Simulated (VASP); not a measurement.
# Be₃ZnTe₄ (ordered alloy cell): computed properties

Calculation: PBEsol GGA, VASP's PBE PAW potentials (set 64) (plane waves; VASP 6.6.1).

```
Property                                                                         Result
---------------------------------------------  ----------------------------------------
space group                                                                 P-43m (215)
cell                                           a = b = c = 5.7301 Å, α = β = γ = 90.00°
volume per atom                                                           23.52 Å³/atom
band gap (over mesh and band path)                                              1.79 eV
smallest direct gap (over mesh and band path)                                   1.79 eV
band-edge character                                                      direct, Γ to Γ
density                                                                      5.32 g/cm³
```

```cif
data_Be3Te4Zn
_chemical_formula_sum 'Zn1 Te4 Be3'
_space_group_name_H-M_alt 'P 1'
_space_group_IT_number 1
_cell_length_a 5.73010
_cell_length_b 5.73010
_cell_length_c 5.73010
_cell_angle_alpha 90.000
_cell_angle_beta 90.000
_cell_angle_gamma 90.000
loop_
_space_group_symop_operation_xyz
  'x, y, z'
loop_
_atom_site_label
_atom_site_type_symbol
_atom_site_fract_x
_atom_site_fract_y
_atom_site_fract_z
_atom_site_occupancy
Zn1 Zn 0.00000 0.00000 0.00000 1
Te1 Te 0.26015 0.26015 0.26015 1
Te2 Te 0.73985 0.73985 0.26015 1
Te3 Te 0.73985 0.26015 0.73985 1
Te4 Te 0.26015 0.73985 0.73985 1
Be1 Be 0.50000 0.50000 0.00000 1
Be2 Be 0.50000 0.00000 0.50000 1
Be3 Be 0.00000 0.50000 0.50000 1
```

Unless said otherwise, spin-orbit coupling is left out, though it shifts the bands of the heavy elements here.

The cell is an eight-atom cubic cell of zinc blende, in which zinc blende's X points fold onto Γ. The label "direct" holds for this ordered cell and doesn't show that a disordered alloy has a direct gap.

The structure was generated: Be3ZnTe4 was put into an ordered model structure (P-43m), which need not be its known phase. It was relaxed first. Symmetry was kept, so distortions that lower it aren't found.
